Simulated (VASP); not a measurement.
All values below come from revPBE GGA, VASP's PBE PAW potentials (set 64) (plane waves; VASP 6.6.1).

VASP input:

POSCAR:
```
HfS2
1
    1.8351286330    -3.1785358095     0.0000000000
    1.8351286330     3.1785358095    -0.0000000000
    0.0000000000    -0.0000000000     7.8119588261
Hf S
1 2
Direct
  0.0000000000   0.0000000000   0.0000000000
  0.3333330000   0.6666670000   0.1848365233
  0.6666670000   0.3333330000   0.8151634767
```

**INCAR**
```
SYSTEM=HfS2
PREC=Accurate; ENCUT=520; LREAL=.FALSE.
LASPH=.TRUE.
EDIFF=1E-6; NELM=100; ALGO=Normal
LMAXMIX=6
ISMEAR=0; SIGMA=0.05
GGA=RE
IBRION=2; NSW=60; ISIF=3
EDIFFG=-0.02
LWAVE=.FALSE.; LCHARG=.FALSE.
```

**KPOINTS**
```
Automatic mesh
0
Gamma
6 6 3
0 0 0
```

POTCAR, in this order: Hf_pv S (PBE.64 set). Program: vasp_std.

What VASP printed:

File OSZICAR:
```
       N       E                     dE             d eps       ncg     rms          rms(c)
DAV:   1     0.103763527382E+03    0.10376E+03   -0.10606E+04   534   0.124E+03
DAV:   2    -0.165605008499E+02   -0.12032E+03   -0.11777E+03   679   0.256E+02
DAV:   3    -0.239037235495E+02   -0.73432E+01   -0.73256E+01   706   0.576E+01
DAV:   4    -0.240248016414E+02   -0.12108E+00   -0.12098E+00   720   0.824E+00
DAV:   5    -0.240285718597E+02   -0.37702E-02   -0.37699E-02   714   0.133E+00    0.470E+01
DAV:   6    -0.222000558512E+02    0.18285E+01   -0.60142E+00   601   0.122E+01    0.359E+01
DAV:   7    -0.221883087096E+02    0.11747E-01   -0.20683E+00   687   0.896E+00    0.369E+00
DAV:   8    -0.221054902098E+02    0.82818E-01   -0.42312E-01   552   0.393E+00    0.191E+00
DAV:   9    -0.221038617473E+02    0.16285E-02   -0.33558E-02   753   0.125E+00    0.102E+00
DAV:  10    -0.221037627934E+02    0.98954E-04   -0.35038E-03   685   0.340E-01    0.296E-01
DAV:  11    -0.221036915169E+02    0.71277E-04   -0.80796E-04   700   0.183E-01    0.285E-01
DAV:  12    -0.221036453134E+02    0.46204E-04   -0.93272E-05   706   0.657E-02    0.127E-01
DAV:  13    -0.221036240870E+02    0.21226E-04   -0.28780E-05   685   0.391E-02    0.187E-02
DAV:  14    -0.221036173993E+02    0.66877E-05   -0.73480E-06   734   0.196E-02    0.870E-03
DAV:  15    -0.221036173171E+02    0.82216E-07   -0.24499E-07   472   0.408E-03
   1 F= -.22103617E+02 E0= -.22103617E+02  d E =-.221036E+02
```

File OUTCAR:
```
------------------------ aborting loop because EDIFF is reached ----------------------------------------
  FORCE on cell =-STRESS in cart. coord.  units (eV):
  Direction    XX          YY          ZZ          XY          YZ          ZX
  --------------------------------------------------------------------------------------
  Total        0.0550227      0.0550227      0.0178768      0.0000000     -0.0000000      0.0000000
  in kB        0.9673165      0.9673164      0.3142797      0.0000000     -0.0000000      0.0000000
  external PRESSURE =       0.7496376 kB  Pullay stress =       0.0000000 kB
  volume of cell :       91.13
      direct lattice vectors                 reciprocal lattice vectors
     1.835128633 -3.178535810  0.000000000     0.272460465 -0.157305134  0.000000000
     1.835128633  3.178535810  0.000000000     0.272460465  0.157305134  0.000000000
     0.000000000  0.000000000  7.811958826     0.000000000  0.000000000  0.128008867
  FREE ENERGIE OF THE ION-ELECTRON SYSTEM (eV)
  ---------------------------------------------------
  free  energy   TOTEN  =       -22.1036173171 eV

  energy  without entropy=      -22.1036173171  energy(sigma->0) =      -22.10361732

 reached required accuracy - stopping structural energy minimisation
```
(Selected blocks of OUTCAR.)

Without a dispersion term in the relaxation, distances and binding between the weakly bound layers, chains or molecules are unreliable, and so is what depends on them.

The compound is HfS2 in the 1T layered structure. It was relaxed first, which changed the volume by +37 %. The start is the result of an earlier pass.
